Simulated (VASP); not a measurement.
# RbSrBr3 (Pm-3m) in VASP: single point with PBEsol

Aim: the single point of RbSrBr3 with PBEsol.

All numbers are computed with VASP 6.6.1; they aren't measurements. Logs are shortened: lines on timing, memory, paths and dates and some standing lists are left out, and cuts for length are marked.

### Step 1. The crystal as given

Symmetry: Pm-3m, No. 221, cubic system. Conventional cell: a = 6.092 Å, b = 6.092 Å, c = 6.092 Å, α = 90.00°, β = 90.00°, γ = 90.00°. Rb (site symmetry m-3m) has 12 Br at 4.31 Å as nearest neighbours. Sr (site symmetry m-3m) is surrounded by 6 Br at 3.05 Å. Around Br (site symmetry 4/mmm) lie 2 Sr at 3.05 Å.

The cell was built by a generator and needn't be a form met in nature.

### Step 2. Single point, PBEsol

INCAR reads:

```
  ALGO = Normal
  EDIFF = 1E-7
  ENCUT = 520
  GGA = PS
  ISIF = 2
  ISMEAR = 0
  LASPH = T
  LCHARG = F
  LREAL = F
  LWAVE = F
  NBANDS = 28
  NELM = 60
  PREC = Accurate
  SIGMA = 0.1
```

KPOINTS reads:

```
k-points
0
Gamma
  4 4 4
```

POSCAR reads:

```
RbSrBr3
1.0
    6.0916000000      0.0000000000      0.0000000000
    0.0000000000      6.0916000000      0.0000000000
    0.0000000000      0.0000000000      6.0916000000
Rb Sr Br
1 1 3
Direct
    0.0000000000      0.0000000000      0.0000000000
    0.5000000000      0.5000000000      0.5000000000
    0.5000000000      0.5000000000      0.0000000000
    0.5000000000      0.0000000000      0.5000000000
    0.0000000000      0.5000000000      0.5000000000
```

Potentials or basis: VASP PAW PBE potentials, release 64 (Rb_sv, Sr_sv, Br).

Started as:

```console
> cat potpaw_PBE.64/Rb_sv/POTCAR potpaw_PBE.64/Sr_sv/POTCAR potpaw_PBE.64/Br/POTCAR > POTCAR
> mpirun -np 1 vasp_std > vasp.out
```

OUTCAR:

```text
EDIFF = 1E-7
   ENCUT = 520
   GGA = PS
   ISIF = 2
   ISMEAR = 0
   LASPH = T
   LREAL = F
   NELM = 60
   PREC = Accurate

 ion  position               nearest neighbor table
   1  0.000  0.000  0.000-   2 5.28   2 5.28   2 5.28   2 5.28   2 5.28   2 5.28   2 5.28   2 5.28

   2  0.500  0.500  0.500-   3 3.05   4 3.05   5 3.05   3 3.05   4 3.05   5 3.05   1 5.28   1 5.28
                             1 5.28   1 5.28   1 5.28   1 5.28   1 5.28   1 5.28
   3  0.500  0.500  0.000-   2 3.05   2 3.05
   4  0.500  0.000  0.500-   2 3.05   2 3.05
   5  0.000  0.500  0.500-   2 3.05   2 3.05

  LATTYP: Found a simple cubic cell.
 ALAT       =     6.0916000000

  Lattice vectors:

 A1 = (   6.0916000000,   0.0000000000,   0.0000000000)
 A2 = (   0.0000000000,   6.0916000000,   0.0000000000)
 A3 = (   0.0000000000,   0.0000000000,   6.0916000000)

Analysis of symmetry for initial positions (statically):
=====================================================================
 Subroutine PRICEL returns:
 Original cell was already a primitive cell.

 Routine SETGRP: Setting up the symmetry group for a
 simple cubic supercell.

 Subroutine GETGRP returns: Found 48 space group operations
 (whereof 48 operations were pure point group operations)
 out of a pool of 48 trial point group operations.

The static configuration has the point symmetry O_h .

Analysis of symmetry for dynamics (positions and initial velocities):
=====================================================================
 Subroutine PRICEL returns:
 Original cell was already a primitive cell.

 Routine SETGRP: Setting up the symmetry group for a
 simple cubic supercell.

 Subroutine GETGRP returns: Found 48 space group operations
 (whereof 48 operations were pure point group operations)
 out of a pool of 48 trial point group operations.

The dynamic configuration has the point symmetry O_h .

 Subroutine INISYM returns: Found 48 space group operations
 (whereof 48 operations are pure point group operations),
 and found     1 'primitive' translations

----------------------------------------------------------------------------------------

                                     Primitive cell

  volume of cell :     226.0446

  direct lattice vectors                    reciprocal lattice vectors
     6.091600000  0.000000000  0.000000000     0.164160483  0.000000000  0.000000000
     0.000000000  6.091600000  0.000000000     0.000000000  0.164160483  0.000000000
     0.000000000  0.000000000  6.091600000     0.000000000  0.000000000  0.164160483

  length of vectors
     6.091600000  6.091600000  6.091600000     0.164160483  0.164160483  0.164160483

  position of ions in fractional coordinates (direct lattice)
     0.000000000  0.000000000  0.000000000
     0.500000000  0.500000000  0.500000000
     0.500000000  0.500000000  0.000000000
     0.500000000  0.000000000  0.500000000
     0.000000000  0.500000000  0.500000000

  ion indices of the primitive-cell ions
   primitive index   ion index
                 1           1
                 2           2
                 3           3
                 4           4
                 5           5

----------------------------------------------------------------------------------------

 KPOINTS: k-points

Automatic generation of k-mesh.
 Grid dimensions read from file:
 generate k-points for:    4    4    4

 Generating k-lattice:

  Cartesian coordinates                     Fractional coordinates (reciprocal lattice)
     0.041040121  0.000000000  0.000000000     0.250000000  0.000000000  0.000000000
     0.000000000  0.041040121  0.000000000     0.000000000  0.250000000  0.000000000
     0.000000000  0.000000000  0.041040121     0.000000000  0.000000000  0.250000000

  Length of vectors
     0.041040121  0.041040121  0.041040121

  Shift w.r.t. Gamma in fractional coordinates (k-lattice)
     0.000000000  0.000000000  0.000000000

 Subroutine IBZKPT returns following result:
 ===========================================

 Found     10 irreducible k-points:

 Following reciprocal coordinates:
            Coordinates               Weight
  0.000000  0.000000  0.000000      1.000000
  0.250000  0.000000  0.000000      6.000000
  0.500000  0.000000  0.000000      3.000000
  0.250000  0.250000  0.000000     12.000000
  0.500000  0.250000  0.000000     12.000000
  0.500000  0.500000  0.000000      3.000000
  0.250000  0.250000  0.250000      8.000000
  0.500000  0.250000  0.250000     12.000000
  0.500000  0.500000  0.250000      6.000000
  0.500000  0.500000  0.500000      1.000000
   k-points           NKPTS =     10   k-points in BZ     NKDIM =     10   number of bands    NBANDS=     28
   number of dos      NEDOS =    301   number of ions     NIONS =      5
   total plane-waves  NPLWV = 110592
   dimension x,y,z NGX =    48 NGY =   48 NGZ =   48
   dimension x,y,z NGXF=    96 NGYF=   96 NGZF=   96
   ions per type =               1   1   3
   NGX,Y,Z   is equivalent  to a cutoff of  13.10, 13.10, 13.10 a.u.
   NGXF,Y,Z  is equivalent  to a cutoff of  26.20, 26.20, 26.20 a.u.
 SYSTEM =  unknown system
   PREC   = accura    normal or accurate (medium, high low for compatibility)
   ISTART =      0    job   : 0-new  1-cont  2-samecut
   ICHARG =      2    charge: 1-file 2-atom 10-const
   ISPIN  =      1    spin polarized calculation?
   LNONCOLLINEAR =      F non collinear calculations
   LSORBIT =      F    spin-orbit coupling
   LASPH  =      T    aspherical Exc in radial PAW
   ENCUT  =  520.0 eV  38.22 Ry    6.18 a.u.  11.33 11.33 11.33*2*pi/ulx,y,z
   NELM   =     60;   NELMIN=  2; NELMDL= -5     # of ELM steps
   EDIFF  = 0.1E-06   stopping-criterion for ELM
   LREAL  =      F    real-space projection
   EDIFFG = 0.1E-05   stopping-criterion for IOM
   NSW    =      0    number of steps for IOM
   IBRION =     -1    ionic relax: 0-MD 1-quasi-New 2-CG
   NFREE  =      0    steps in history (QN), initial steepest desc. (CG)
   ISIF   =      2    stress and relaxation
   ISYM   =      2    0-nonsym 1-usesym 2-fastsym
   POTIM  = 0.5000    time-step for ionic-motion
   TEBEG  =    0.0;   TEEND  =   0.0 temperature during run
   PSTRESS=    0.0 pullay stress
   NELECT =      40.0000    total number of electrons
   NUPDOWN=      -1.0000    fix difference up-down
   EMIN   =  10.00;   EMAX   =-10.00  energy-range for DOS
   EFERMI =   0.00;   METHOD = LEGACY
   ISMEAR =     0;   SIGMA  =   0.10  broadening in eV -4-tet -1-fermi 0-gaus
   EFERMI_NEDOS =   21; number of points for ismear=-14 and -15
   IALGO  =     38    algorithm
   IMIX   =      4    mixing-type and parameters
     AMIX     =   0.40;   BMIX     =  1.00
     AMIX_MAG =   1.60;   BMIX_MAG =  1.00
  volume/ion in A,a.u.               =      45.21       305.08
  Fermi-wavevector in a.u.,A,eV,Ry     =   0.919101  1.736850 11.493487  0.844747
  Thomas-Fermi vector in A             =   2.044258
   LORBIT       =      0    0 simple, 1 ext, 2 COOP (PROOUT), +10 PAW based schemes
   GGA     = PS    functional components
   LHFCALC =     F    Hartree Fock is set to
   AEXX    =    0.0000 exact exchange contribution
   IVDW    =     0    specifies the selected vdW correction
   LEPSILON=     F    determine dielectric tensor
   LRPA    =     F    only Hartree local field effects (RPA)
 non-spin polarized calculation
 Gauss-broadening in eV      SIGMA  =   0.10
  energy-cutoff  :      520.00
  volume of cell :      226.04
 maximum number of plane-waves:      6126
 NGX is ok and might be reduce to    48
   NGX = 23   NGY = 23   NGZ = 23

 number of electron      40.0000000 magnetization

 Free energy of the ion-electron system (eV)
  ---------------------------------------------------
  ext. energy  EPLUGINS =         0.00000000
  ---------------------------------------------------
  free energy    TOTEN  =       -17.90989504 eV

  energy without entropy =      -17.90989504  energy(sigma->0) =      -17.90989504

 E-fermi :  -1.2974     XC(G=0):  -6.9435

 val. band max:       -1.8089166695   @ k =   0.5000   0.5000   0.5000
 cond. band min:       1.9102593922   @ k =   0.0000   0.0000   0.0000
 fundamental gap:      3.7191760617
 Fermi energy:        -1.2974041376

 k-point     1 :       0.0000    0.0000    0.0000
  band No.  band energies     occupation
      1     -34.9972      2.00000
      2     -27.4301      2.00000
      3     -17.0648      2.00000
      4     -17.0648      2.00000
      5     -17.0648      2.00000
      6     -14.4694      2.00000
[... 20 lines left out ...]
     27       4.5177      0.00000
     28       4.9447      0.00000

 k-point     2 :       0.2500    0.0000    0.0000
  band No.  band energies     occupation
      1     -34.9971      2.00000
      2     -27.4301      2.00000
      3     -17.1134      2.00000
      4     -17.0646      2.00000
      5     -17.0646      2.00000
      6     -14.4329      2.00000
[... 20 lines left out ...]
     27       4.8091      0.00000
     28       4.9789      0.00000

 k-point     3 :       0.5000    0.0000    0.0000
  band No.  band energies     occupation
      1     -34.9971      2.00000
      2     -27.4301      2.00000
      3     -17.1593      2.00000
      4     -17.0643      2.00000
      5     -17.0643      2.00000
      6     -14.4167      2.00000
[... 20 lines left out ...]
     27       5.1514      0.00000
     28       5.2417      0.00000

 k-point     4 :       0.2500    0.2500    0.0000
  band No.  band energies     occupation
      1     -34.9971      2.00000
      2     -27.4301      2.00000
      3     -17.1134      2.00000
      4     -17.1129      2.00000
      5     -17.0644      2.00000
      6     -14.3892      2.00000
[... 144 lines left out ...]
     27       5.5980      0.00000
     28       5.7465      0.00000

 k-point     9 :       0.5000    0.5000    0.2500
  band No.  band energies     occupation
      1     -34.9969      2.00000
      2     -27.4300      2.00000
      3     -17.1584      2.00000
      4     -17.1584      2.00000
      5     -17.1123      2.00000
      6     -14.2535      2.00000
[... 20 lines left out ...]
     27       5.4140      0.00000
     28       6.0601      0.00000

 k-point    10 :       0.5000    0.5000    0.5000
  band No.  band energies     occupation
      1     -34.9968      2.00000
      2     -27.4300      2.00000
      3     -17.1581      2.00000
      4     -17.1581      2.00000
      5     -17.1581      2.00000
      6     -14.1506      2.00000
[... 20 lines left out ...]
     27       5.4240      0.00000
     28       6.6986      0.00000

------------------------ aborting loop because EDIFF is reached ----------------------------------------

  FORCE on cell =-STRESS in cart. coord.  units (eV):
  Direction    XX          YY          ZZ          XY          YZ          ZX
  --------------------------------------------------------------------------------------
  -------------------------------------------------------------------------------------
  Total       -2.0857997     -2.0857997     -2.0857997      0.0000000     -0.0000000     -0.0000000
  in kB      -14.7839015    -14.7839015    -14.7839015      0.0000000     -0.0000000     -0.0000000
  external PRESSURE =     -14.7839015 kB  Pullay stress =       0.0000000 kB

 VOLUME and BASIS-vectors are now :
 -----------------------------------------------------------------------------
  energy-cutoff  :      520.00
  volume of cell :      226.04
      direct lattice vectors                 reciprocal lattice vectors
     6.091600000  0.000000000  0.000000000     0.164160483  0.000000000  0.000000000
     0.000000000  6.091600000  0.000000000     0.000000000  0.164160483  0.000000000
     0.000000000  0.000000000  6.091600000     0.000000000  0.000000000  0.164160483

 POSITION                                       TOTAL-FORCE (eV/Angst)
 -----------------------------------------------------------------------------------
      0.00000      0.00000      0.00000         0.000000      0.000000      0.000000
      3.04580      3.04580      3.04580         0.000000      0.000000      0.000000
      3.04580      3.04580      0.00000         0.000000      0.000000      0.000000
      3.04580      0.00000      3.04580         0.000000      0.000000      0.000000
      0.00000      3.04580      3.04580         0.000000      0.000000      0.000000
 -----------------------------------------------------------------------------------
    total drift:                                0.000000     -0.000000     -0.000000

  FREE ENERGIE OF THE ION-ELECTRON SYSTEM (eV)
  ---------------------------------------------------
  free  energy   TOTEN  =       -17.9098950392 eV

  energy  without entropy=      -17.9098950392  energy(sigma->0) =      -17.90989504
```

Wall time 2.2 min (1 thread of AMD EPYC 7R43 (Zen 3), shared host); peak memory 0.3 GiB.

Results:

```yaml
Free_energy: -17.9099 eV
Pressure: -1.5 GPa
Band_gap_on_the_k_mesh: 3.72 eV, indirect (least direct gap 3.96 eV)
```

Caveat: the PAW data sets were made with another functional, which shifts forces and pressure a little.
